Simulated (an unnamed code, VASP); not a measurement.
# Cross-check of Ga14Ge17O55 (amorphous 29Ga2O3-71GeO2 (mol %)) between VASP and the unnamed code, part 2 of 2

Aim: how closely do two programs agree when they are given the same cell, functional and k mesh? The cell is taken from a series of runs on this material, whose earlier steps may have relaxed, scaled, displaced or heated it; both programs get it as it stands.

VASP 6.6.1 and the unnamed code.

So far: Starting point; the unnamed code: single point, PBE.

## Step 3: VASP: single point, PBE

Level of this step: PBE, spin-polarised from a ferromagnetic start; plane waves and PAW (Ga_d, Ge_d, O) (VASP).

The same cell, functional, mesh and smearing now go to VASP, with its own data sets.

Lines of VASP's logs that name or quote its potential files are left out.

Contents of INCAR:

```
SYSTEM = Ga14Ge17O55
PREC = Accurate
ENCUT = 600
EDIFF = 1E-06
NELM = 200
ISMEAR = -1
SIGMA = 0.01
LREAL = Auto
ALGO = Normal
GGA = PE
NELECT = 749
NBANDS = 440
ISPIN = 2
MAGMOM = -0 -0 -0 0 -0 -0 0 0 0 -0 0 0 -0 -0 -0 0 -0 0 -0 -0 -0 -0 0 -0 -0 -0 -0 -0 -0 -0 -0 -0 0.01 0.01 0 0.01 0 0 0.11 0.01 0 0 0 0.26 0 0 0.01 0 0 0.17 0 0.03 0 0 0 0 -0 0 0 0 0 -0 0 0.01 0 0 0.02 0 0 0 0 -0 0 0.01 0 0 0.01 0.03 0.07 0 0 0 0.09 0 0 -0
LORBIT = 11
LWAVE = .FALSE.
LCHARG = .FALSE.
ISIF = 2
LASPH = .TRUE.
GGA_COMPAT = .FALSE.
NCORE = 2
```

Contents of POSCAR:

```
Ga14Ge17O55
1.0
   10.7579600000      0.0000000000      0.0000000000
    0.0000000000     10.7579600000      0.0000000000
    0.0000000000      0.0000000000     10.7579600000
Ga Ge O
14 17 55
Direct
    0.0278200000      0.9284600000      0.8770500000
    0.0916600000      0.2024500000      0.5322000000
    0.7820600000      0.0826800000      0.8960200000
    0.9671700000      0.1543700000      0.0929200000
    0.8954300000      0.1128300000      0.3626500000
    0.1114500000      0.3177800000      0.2452000000
    0.0924300000      0.9238400000      0.3304600000
    0.0522200000      0.2446300000      0.8375600000
    0.4886400000      0.4070300000      0.1880600000
    0.6132300000      0.7073200000      0.3019600000
    0.0561200000      0.5933100000      0.1694800000
    0.8479500000      0.8083500000      0.3712200000
    0.8636100000      0.8747100000      0.1160700000
    0.2767300000      0.4938200000      0.0154200000
    0.2317000000      0.8134700000      0.0727200000
    0.5760600000      0.5346100000      0.9310100000
    0.3679100000      0.5358200000      0.7199000000
    0.3705200000      0.7604400000      0.5080500000
    0.6620300000      0.1431100000      0.1864700000
    0.7728800000      0.5067400000      0.2803300000
    0.6673800000      0.8124200000      0.8781100000
    0.3405600000      0.3451700000      0.4560800000
    0.3488200000      0.0739700000      0.5720200000
    0.4664300000      0.9667000000      0.0274100000
    0.7876800000      0.3284300000      0.5311200000
    0.2721700000      0.2029500000      0.0270600000
    0.6211800000      0.1409300000      0.6989100000
    0.8197500000      0.8842300000      0.6621200000
    0.0932300000      0.6393200000      0.4587700000
    0.9690700000      0.4826800000      0.6986400000
    0.8590000000      0.4417700000      0.9795900000
    0.0219400000      0.7862300000      0.4234000000
    0.7944900000      0.8978200000      0.9490300000
    0.9214700000      0.9485600000      0.2749100000
    0.6501700000      0.2541800000      0.5816300000
    0.7873300000      0.1160700000      0.0736300000
    0.7096800000      0.7744500000      0.7251400000
    0.6527500000      0.1904500000      0.8517300000
    0.7269000000      0.8201900000      0.2292100000
    0.7967000000      0.9002800000      0.5040700000
    0.2623700000      0.5279200000      0.8451500000
    0.1725800000      0.3176700000      0.4140200000
    0.0396800000      0.5413900000      0.3378900000
    0.9670000000      0.7347100000      0.1269900000
    0.1249200000      0.4385600000      0.1189800000
    0.4070700000      0.4319000000      0.3380300000
    0.2122600000      0.6489200000      0.0964900000
    0.9524100000      0.2385200000      0.2459700000
    0.3476900000      0.3326600000      0.0932200000
    0.9930000000      0.9835100000      0.0479400000
    0.3167300000      0.9192700000      0.5162900000
    0.1731900000      0.8535800000      0.9240300000
    0.8223700000      0.4577000000      0.6266700000
    0.4580000000      0.5230600000      0.0472400000
    0.2085600000      0.1327400000      0.6373600000
    0.7627400000      0.3758100000      0.3754300000
    0.1500400000      0.1751300000      0.1370700000
    0.2520400000      0.6705100000      0.4333100000
    0.5485000000      0.0271300000      0.1556500000
    0.7525700000      0.0302300000      0.7161600000
    0.0434100000      0.3329500000      0.6905300000
    0.9406200000      0.2966500000      0.9726200000
    0.0635700000      0.0682400000      0.4191700000
    0.8737200000      0.4988000000      0.1413600000
    0.5537900000      0.9304300000      0.8914700000
    0.6458000000      0.6796500000      0.9681600000
    0.2079200000      0.8928900000      0.2151500000
    0.7003900000      0.4272500000      0.9497400000
    0.0577900000      0.5929500000      0.6145100000
    0.5044100000      0.7605800000      0.4153600000
    0.2088500000      0.2631000000      0.8906300000
    0.9408900000      0.5262500000      0.8587300000
    0.3980400000      0.8240400000      0.0674700000
    0.9661100000      0.8608600000      0.7307300000
    0.3546000000      0.0734000000      0.9754800000
    0.3844000000      0.6900900000      0.6575800000
    0.7795800000      0.6418000000      0.3799700000
    0.6155500000      0.2962100000      0.1670700000
    0.9618600000      0.0958800000      0.8446900000
    0.3365800000      0.4190200000      0.6038900000
    0.4788800000      0.0642600000      0.6741000000
    0.9096200000      0.2148400000      0.5143300000
    0.7246300000      0.1108100000      0.3337900000
    0.3935600000      0.1875500000      0.4571300000
    0.5217900000      0.5073100000      0.7796600000
    0.6182100000      0.5463900000      0.2289600000
```

Contents of KPOINTS:

```
Automatic mesh
0
Gamma
1 1 1
0 0 0
```

PAW data sets: Ga_d, Ge_d and O (PBE family, release 64).

Run with:

```console
$ mpirun -np 8 vasp_gam
```

Numbers of over 12 decimals in the logs are rounded to 6 here.

What it wrote:

```text
[banner, memory and clock lines left out]
running    8 mpi-ranks, on    1 nodes
[...]
LDA part: xc-table for (Slater+PW92), standard interpolation
 POSCAR, INCAR and KPOINTS ok, starting setup
[...]
entering main loop
       N       E                     dE             d eps       ncg     rms          rms(c)
DAV:   1     0.248875063903E+05    0.24888E+05   -0.27522E+05  2048   0.455E+03
DAV:   2     0.610181914448E+04   -0.18786E+05   -0.17501E+05  1760   0.130E+03
DAV:   3     0.503833666030E+03   -0.55980E+04   -0.52931E+04  2128   0.434E+02
DAV:   4    -0.505062749151E+03   -0.10089E+04   -0.97763E+03  2128   0.193E+02
DAV:   5    -0.608920994116E+03   -0.10386E+03   -0.10222E+03  2576   0.653E+01BRMIX: very serious problems
 the old and the new charge density differ
 old charge density:   750.00000 new  749.00000
    0.555E+01
DAV:   6    -0.522220410037E+03    0.86701E+02   -0.36039E+02  3096   0.937E+01    0.192E+01
DAV:   7    -0.525724972799E+03   -0.35046E+01   -0.57392E+01  2160   0.167E+01    0.139E+01
DAV:   8    -0.525517635060E+03    0.20734E+00   -0.83786E+00  2464   0.109E+01    0.107E+01
DAV:   9    -0.525589482242E+03   -0.71847E-01   -0.58061E+00  2280   0.558E+00    0.939E+00
[...]
DAV:  23    -0.525286415955E+03   -0.11841E-05   -0.13866E-05  2064   0.144E-02    0.187E-02
DAV:  24    -0.525286415167E+03    0.78736E-06   -0.13863E-05  1560   0.974E-03    0.744E-03
DAV:  25    -0.525286414864E+03    0.30306E-06   -0.24741E-06  1312   0.831E-03
   1 F= -.52528641E+03 E0= -.52528635E+03  d E =-.125540E-03  mag=    -1.0000
```

Hardware: 8 MPI ranks of Intel Xeon Platinum 8259CL at 2.50GHz (Skylake/Cascade Lake), shared host.

Parts of OUTCAR (step 3):

```text
  FREE ENERGIE OF THE ION-ELECTRON SYSTEM (eV)
  ---------------------------------------------------
  free  energy   TOTEN  =      -525.2864148643 eV

  energy  without entropy=     -525.2862893242  energy(sigma->0) =     -525.28635209

 magnetization (x)
# of ion       s       p       d       tot
------------------------------------------
    1        0.002   0.003  -0.001   0.003
    2        0.000   0.000   0.000   0.000
    3        0.000   0.001   0.000   0.001
    4        0.001   0.001  -0.001   0.001
    5        0.001   0.001  -0.001   0.002
    6        0.000   0.000  -0.000   0.000
    7        0.000   0.000  -0.000   0.000
    8        0.001   0.001  -0.001   0.000
    9        0.000   0.001  -0.001   0.000
   10        0.001   0.001  -0.001   0.002
   11        0.002   0.003  -0.002   0.004
   12        0.001   0.002  -0.001   0.002
   13        0.003   0.005   0.001   0.010
[...]
--------------------------------------------------
tot          0.006  -0.821  -0.009  -0.825
```

The run ends at a pressure of -2.37 GPa, with forces up to 0.12 eV/Å.

## Step 4: Side by side

Known differences besides the potentials themselves: VASP starts from the moments at which the unnamed code ended; the cutoff is 420 eV in the unnamed code and 600 eV in VASP (PREC = Accurate, projectors in real space); site moments are counted in spheres of each program's own size. Total energies have different zeros and are not compared.

Both answers:

```
          quantity  unnamed  VASP  difference
 total moment (μB)   -1.00  -1.00        0.00
moment on O44 (μB)   -0.26  -0.25       -0.01
moment on O50 (μB)   -0.17  -0.16       -0.01
moment on O39 (μB)   -0.11  -0.11        0.00
moment on O83 (μB)   -0.09  -0.09        0.00
moment on O79 (μB)   -0.07  -0.06        0.00
```

Forces on 7 of the 86 atoms, those with the largest forces and the largest differences (eV/Å; atoms numbered as in POSCAR):

```
atom         unnamed x, y, z            VASP x, y, z
 Ga7     0.015, 0.013, 0.030     0.084, 0.024, 0.022
Ga10   -0.031, -0.019, 0.023    -0.108, 0.016, 0.037
Ge15    0.048, 0.028, -0.004     0.067, 0.017, 0.005
 O49  -0.016, -0.002, -0.002  -0.033, -0.061, -0.012
 O78  -0.001, -0.006, -0.011   0.022, -0.066, -0.004
 O82    -0.008, 0.006, 0.008    -0.039, 0.040, 0.035
 O83   -0.006, 0.004, -0.027   -0.051, 0.007, -0.050
```

The forces differ by 24 meV/Å r.m.s., which is 90.4 % of the r.m.s. force of 0.026 eV/Å (both taken over all components). Without spin-orbit coupling the overall direction of the spins is arbitrary; the signs of the unnamed code's moments are turned here to match VASP's. The cell carries a charge of +1 e against a uniform background, so its pressure also hangs on how the neutralising background is counted, and in a defect's cell a gap may be the spacing between its levels.

## Step 5: Results

```yaml
r_m_s_force_difference_single_point_pbe: 24 meV/Å
```

In words: The r.m.s. force difference is 24 meV/Å (single point, PBE), beyond the 12 meV/Å picked in this series as the mark of a large difference. What causes the difference of the single point, PBE pair stays open here. Such differences can come from data sets, numerical settings and the points named under the comparisons, not from the functional's error against experiment.

[Lines on the potential files, build, host, timing and source positions are cut from VASP's logs without a mark.]

[Logs are printed without paths, hosts, clocks, repeated set-up lines and the standing remarks that a program may print on its own settings, such as how far it seeks lower states.]

[Hosts, paths, dates, database ids (printed as entryN), source tags and the programs' standing remarks are cut or masked in the printed files.]

[VASP runs that did not converge can be left out without a line of their own.]
